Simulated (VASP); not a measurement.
A convergence study with VASP on SrO (rock salt): a few settings are varied, all else stays as given below, so the limit is that of these other settings.

```xyz
2
Lattice="0.0000 2.5800 2.5800 2.5800 0.0000 2.5800 2.5800 2.5800 0.0000" Properties=species:S:1:pos:R:3 pbc="T T T"
Sr     0.0000     0.0000     0.0000
O      2.5800     2.5800     2.5800
```

Method: HSE06 screened hybrid, VASP's PBE PAW potentials (set 64) (plane waves; VASP). The last row used: 520 eV cut-off, 4×4×4 Γ-centred mesh, Gaussian smearing of 0.050 eV, potentials Sr_sv O.

Gaps are read on the run's mesh, which can miss a band edge.

| setting | E (eV/atom) | pressure (GPa) | gap on the mesh (eV) | electronic steps |
|---|---|---|---|---|
| ENCUT = 300, PRECFOCK = Fast | -7.2036 | -20.60 | 4.835 | 21 |
| ENCUT = 400, PRECFOCK = Fast | -7.1128 | -2.49 | 4.773 | 21 |
| ENCUT = 300, PRECFOCK = Normal | (withheld) | -20.52 | 4.835 | 21 |
| ENCUT = 400, PRECFOCK = Normal | (withheld) | -2.47 | 4.773 | 21 |
| ENCUT = 520, PRECFOCK = Normal | -7.1015 | 0.20 | 4.766 | 21 |
| ENCUT = 300, PRECFOCK = Accurate | -7.2078 | -20.52 | 4.835 | 21 |
| ENCUT = 400, PRECFOCK = Accurate | -7.1137 | -2.47 | 4.773 | 21 |
| ENCUT = 520, PRECFOCK = Accurate | -7.1015 | 0.20 | 4.766 | 21 |

Problem. Fill in the missing entries.

Solution. 
- ENCUT = 300, PRECFOCK = Normal, E (eV/atom): -7.2077
- ENCUT = 400, PRECFOCK = Normal, E (eV/atom): -7.1136

Left out are rungs that failed or repeat a setting and relaxations that didn't move; long series are thinned to 24 rows.

The compound is SrO in the rock salt structure. The cell was not relaxed at this level.
